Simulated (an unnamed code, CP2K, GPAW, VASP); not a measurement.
One structure in several programs: ZnPdF6 (P1, 8 atoms in the cell)

Self-consistent single point.

```
CELL_PARAMETERS angstrom
      2.46849     1.42518     4.55562
     -2.46849     1.42518     4.55562
      0.00000    -2.85037     4.55562
ATOMIC_POSITIONS crystal
  Zn 0.50638 0.47222 0.49887
  Pd 0.99775 0.98992 0.00665
  F  0.23687 0.90722 0.60682
  F  0.77048 0.06965 0.41015
  F  0.58564 0.24357 0.92063
  F  0.39979 0.78685 0.06213
  F  0.87394 0.63718 0.24854
  F  0.12915 0.39340 0.74621
```

Shared settings, as the unnamed code writes them: kpoints.mp_grid.grid = 4 4 4; scf.occupations.method = fermi_dirac; scf.occupations.width = 0.0007 Ry. Potentials and cutoffs stand in the table.

```csv
code,model,pressure (GPa),largest force (eV/Å),gap on the mesh (eV),cutoff
GPAW,"LDA (Perdew-Wang 92), GPAW PAW datasets LDA (gpaw-data 1.0.1)",–,3.381,1.442,900 eV
unnamed code,"LDA (PW92), PAW files made with PBE",-5.26,3.595,1.439,default
CP2K,"LDA (Pade form), GPW, DZVP-MOLOPT-SR-GTH basis, GTH-PADE potentials (GTH_POTENTIALS)",-3.87,–,1.417,grid 600 Ry
VASP,"LDA (PZ), VASP's LDA PAW potentials (set 64)",-15.54,3.729,1.408,400 eV
```

Size of the force on each atom (eV/Å): Sizes of forces hide their directions.

| code | Zn1 | Pd2 | F3 | F4 | F5 | F6 | F7 | F8 |
|---|---|---|---|---|---|---|---|---|
| GPAW | 1.262 | 3.381 | 0.513 | 0.684 | 1.134 | 0.954 | 1.640 | 2.463 |
| unnamed code | 1.367 | 3.595 | 0.517 | 0.721 | 1.181 | 0.951 | 1.788 | 2.623 |
| VASP | 1.497 | 3.729 | 0.465 | 0.704 | 1.175 | 0.991 | 1.921 | 2.772 |

A dash marks a value that a program does not give, or that is left out as unsure.

Gaps are read on the mesh.

The spread over the programs that give each value: pressure within 11.67 GPa; largest force within 0.348 eV/Å; gap on the mesh within 0.034 eV.

CP2K uses small atom-centred bases, whose incompleteness enters pressures, forces and empty levels differently from a plane-wave cutoff. The unnamed code's pressure is given at a fixed set of plane waves, as the other plane-wave codes print theirs; with its correction for the finite basis it is -4.53 GPa (the shift of 0.73 GPa shows how far the cutoff is from converged). The pressure of GPAW is left out: its cutoff lies under the one at which its stress was checked. The same LDA comes in different parametrisations, which differ slightly.

VASP's run is marked for a possible Pulay error in its stress at this cutoff; no cutoff test was made.

The starting cell comes from a database of computed structures (which also holds hypothetical and non-ambient phases and stackings), without a prior relaxation at this level. Its atoms were displaced at random from the sites of space group no. 148.

Left out of this page: SIESTA (not drawn, or without a comparable value).

Keys are those of the unnamed code.
